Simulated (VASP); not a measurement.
# W₈O: nudged elastic band

W₈O, defect, 9 atoms in the cell. PBE, nudged elastic band; PAW potentials W_sv, O (PBE set).

Path: an interstitial O atom hops to the next site of its kind; Moving images: 3.

## Input

INCAR.step1:
```
SYSTEM = W8O
PREC     = Normal         ! precision mode
ENCUT    = 400            ! plane-wave cutoff, eV
EDIFF    = 1E-6           ! SCF threshold, eV
ISMEAR   = 1              ! smearing method
SIGMA    = 0.1            ! smearing width, eV
LREAL    = .False.        ! projectors in reciprocal space
LASPH    = .True.         ! aspherical terms in the spheres
NELM     = 100            ! most SCF steps
ALGO     = Normal         ! electronic algorithm
LWAVE    = .False.        ! write WAVECAR
LCHARG   = .False.        ! write CHGCAR
IBRION   = 2              ! ionic algorithm
NSW      = 100            ! ionic steps
ISIF     = 2              ! what is computed and relaxed
EDIFFG   = -0.02          ! ionic threshold
POTIM    = 0.5            ! step
KPAR     = 6             
```

INCAR.step3, as INCAR.step1 but for:
```
- IBRION = 2
- ISIF = 2
- EDIFFG = -0.02
- POTIM = 0.5
- KPAR = 6
+ IBRION = 1
+ POTIM = 0.3
+ EDIFFG = -0.05
+ SPRING = -5
+ IMAGES = 3
+ KPAR = 2
```

KPOINTS:
```
k-points
0
Gamma
  5 5 5
```

00/POSCAR:
```
W8O
1.0
   -3.1646900000      3.1646900000      3.1646900000
    3.1646900000     -3.1646900000      3.1646900000
    3.1646900000      3.1646900000     -3.1646900000
W O
8 1
Direct
    0.0055693651      0.9731832817      0.9787526468
    0.9676139165      0.9731832817      0.4944306349
    0.9958922245      0.4967367605      0.9991554640
    0.0055693651      0.5268167183      0.5323860835
    0.5024187036      0.0032632395      0.9991554640
    0.5008445360      0.0032632395      0.5041077755
    0.5008445360      0.4967367605      0.9975812964
    0.5212473532      0.5268167183      0.4944306349
    0.1250000000      0.2500000000      0.3750000000
```

01/POSCAR:
```
W8O
1.0
   -3.1646900000      3.1646900000      3.1646900000
    3.1646900000     -3.1646900000      3.1646900000
    3.1646900000      3.1646900000     -3.1646900000
W O
8 1
Direct
    0.0050056534      0.9694244955      0.9790275416
    0.9749058969      0.9762123583      0.4986913197
    0.9883612846      0.4925168851      0.9958466172
    0.0050056375      0.5259781149      0.5355811411
    0.5020595434     -0.0015053856      1.0035664848
    0.5003379943     -0.0017758434      0.5057539737
    0.5003380129      0.4945840245      1.0021138535
    0.5254544440      0.5175455721      0.5079073165
    0.1235315331      0.2770197786      0.3465117519
```

02/POSCAR:
```
W8O
1.0
   -3.1646900000      3.1646900000      3.1646900000
    3.1646900000     -3.1646900000      3.1646900000
    3.1646900000      3.1646900000     -3.1646900000
W O
8 1
Direct
    0.0047736381      0.9665074951      0.9804752279
    0.9817594867      0.9791224303      0.5026341549
    0.9815090896      0.4885737820      0.9929382093
    0.0047736167      0.5242984139      0.5382661208
    0.5019138614     -0.0062805397      1.0081964454
    0.5001826788     -0.0053209095      0.5069813851
    0.5001827026      0.4932012982      1.0055036062
    0.5273208918      0.5057824011      0.5215364492
    0.1225840343      0.3041156287      0.3184684012
```

03/POSCAR:
```
W8O
1.0
   -3.1646900000      3.1646900000      3.1646900000
    3.1646900000     -3.1646900000      3.1646900000
    3.1646900000      3.1646900000     -3.1646900000
W O
8 1
Direct
    0.0050056427      0.9651370954      0.9833149177
    0.9883663897      0.9819572290      0.5064069437
    0.9749008738      0.4848012115      0.9901018806
    0.0050056591      0.5216907420      0.5398685444
    0.5020595908     -0.0103348089      1.0123928199
    0.5003378630     -0.0117234817      0.5084700063
    0.5003378816      0.4918678716      1.0120613473
    0.5254537119      0.4939855794      0.5314697118
    0.1235323874      0.3326185618      0.2909138284
```

04/POSCAR:
```
W8O
1.0
   -3.1646900000      3.1646900000      3.1646900000
    3.1646900000     -3.1646900000      3.1646900000
    3.1646900000      3.1646900000     -3.1646900000
W O
8 1
Direct
    0.0055694091      0.9648637722      0.9870721409
    0.9958921799      0.9852665768      0.5106256031
    0.9676138429      0.4805417020      0.9870721409
    0.0055694091      0.5184972682      0.5407056369
    0.5024187514     -0.0147334232      1.0171521746
    0.5008445343     -0.0163076403      0.5106256031
    0.5008445343      0.4902189312      1.0171521746
    0.5212473389      0.4805417020      0.5407056369
    0.1250000000      0.3611111111      0.2638888889
```

POSCAR.step1:
```
W8O
1.0
   -3.1646900000      3.1646900000      3.1646900000
    3.1646900000     -3.1646900000      3.1646900000
    3.1646900000      3.1646900000     -3.1646900000
W O
8 1
Direct
    0.0000000000      0.0000000000      0.0000000000
    0.0000000000      0.0000000000      0.5000000000
    0.0000000000      0.5000000000      0.0000000000
    0.0000000000      0.5000000000      0.5000000000
    0.5000000000      0.0000000000      0.0000000000
    0.5000000000      0.0000000000      0.5000000000
    0.5000000000      0.5000000000      0.0000000000
    0.5000000000      0.5000000000      0.5000000000
    0.1250000000      0.2500000000      0.3750000000
```

POSCAR.step2:
```
W8O
1.0
   -3.1646900000      3.1646900000      3.1646900000
    3.1646900000     -3.1646900000      3.1646900000
    3.1646900000      3.1646900000     -3.1646900000
W O
8 1
Direct
    0.0000000000      0.0000000000      0.0000000000
    0.0000000000      0.0000000000      0.5000000000
    0.0000000000      0.5000000000      0.0000000000
    0.0000000000      0.5000000000      0.5000000000
    0.5000000000      0.0000000000      0.0000000000
    0.5000000000      0.0000000000      0.5000000000
    0.5000000000      0.5000000000      0.0000000000
    0.5000000000      0.5000000000      0.5000000000
    0.1250000000      0.3750000000      0.2500000000
```

Commands (each step's output is kept before the next begins):
```
cat potpaw_PBE.64/W_sv/POTCAR potpaw_PBE.64/O/POTCAR > POTCAR
cp INCAR.step1 INCAR
cp POSCAR.step1 POSCAR
mpirun -np 6 vasp_std > vasp.out
cp POSCAR.step2 POSCAR
mpirun -np 6 vasp_std > vasp.out
# 00 and 04 hold the relaxed ends; the images between are interpolated (pair-distance (IDPP))
cp INCAR.step3 INCAR
mpirun -np 6 vasp_std > vasp.out
```

## Result

- Barrier (eV): 0.197
- Barrier of the reverse step (eV): 0.197
- Energy of the second end over the first (eV): 0.000
- Top of the path (share of its length): 0.50
- Length of the path (Å): 1.40
- Steps of the band: 11
- Ionic steps, all stages: 37
- Electronic steps, all stages: 506

Energy along the relaxed band:

| Image | Distance along the path (Å) | Energy above the first end (eV) | Slope along the path (eV/Å) | Largest force across the path (eV/Å) |
|---|---|---|---|---|
| 0 | 0.000 | 0.000 | relaxed end |  |
| 1 | 0.347 | 0.072 | 0.405 | 0.022 |
| 2 | 0.699 | 0.197 | -0.001 | 0.050 |
| 3 | 1.051 | 0.072 | -0.404 | 0.023 |
| 4 | 1.398 | -0.000 | relaxed end |  |

The two ends have the same energy within 0.01 eV.

Limits: the run has no spin polarisation, which an open-shell defect would need; the cell holds 9 atoms, so the vacancy or interstitial meets its own images and the barrier isn't that of a lone defect.

VASP 6.6.1 took 1094 s on 6 cores (Intel Xeon Platinum 8259CL @ 2.50GHz (Skylake/Cascade Lake)), a shared host.
